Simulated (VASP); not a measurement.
Level of theory: PBEsol GGA, VASP's PBE PAW potentials (set 64) (plane waves; VASP).

Input for VASP

**KPOINTS**
```
Regular mesh
0
gamma
11 11 6
0 0 0
```

**POSCAR**
```
TiS2
1
    1.6873523483    -2.9225803518     0.0000000000
    1.6873523483     2.9225803518     0.0000000000
    0.0000000000     0.0000000000     5.7623851075
Ti S
1 2
Direct
  1.0000000000   1.0000000000   0.0000000000
  0.3333330000   0.6666670000   0.2508199430
  0.6666670000   0.3333330000   0.7491800570
```

### INCAR
```
ALGO = Normal
EDIFF = 1E-7
EDIFFG = -0.01
ENCUT = 520
GGA = PS
IBRION = 2
ISIF = 4
ISMEAR = 1
LASPH = .TRUE.
LCHARG = .FALSE.
LMAXMIX = 4
LREAL = .FALSE.
LWAVE = .FALSE.
NELM = 100
NSW = 30
PREC = Accurate
SIGMA = 0.1
SYSTEM = TiS2
```

POTCAR, in this order: Ti_sv S (PBE.64 set). Program: vasp_std.

Without a dispersion term in the relaxation, distances and binding between the weakly bound layers, chains or molecules are unreliable, and so is what depends on them.

Estimate the energy per atom (σ→0), band gap (on the k-mesh).

```json
{
  "energy per atom (σ→0)": "-7.045 eV/atom",
  "band gap (on the k-mesh)": "none (metal, semimetal or under 0.01 eV)"
}
```

### OSZICAR
```
...
DAV:   3    -0.211364601540E+02    0.50106E-02   -0.44344E-02  3464   0.171E+00    0.245E-01
DAV:   4    -0.211350779245E+02    0.13822E-02   -0.59099E-03  3296   0.542E-01    0.111E-01
DAV:   5    -0.211350442040E+02    0.33720E-04   -0.36545E-04  3136   0.160E-01    0.331E-02
DAV:   6    -0.211350405175E+02    0.36865E-05   -0.53099E-05  3496   0.616E-02    0.130E-02
DAV:   7    -0.211350402999E+02    0.21760E-06   -0.98757E-06  3056   0.272E-02    0.425E-03
DAV:   8    -0.211350404223E+02   -0.12239E-06   -0.12910E-06  3088   0.928E-03    0.299E-03
DAV:   9    -0.211350404741E+02   -0.51824E-07   -0.96953E-08  1960   0.302E-03
   5 F= -.21135040E+02 E0= -.21135146E+02  d E =-.265950E-02
```

The compound is TiS2 in the 1T layered structure. This cell is one point of a volume scan, at 1.03 of the reference volume. Symmetry was kept, so distortions that lower it aren't found.
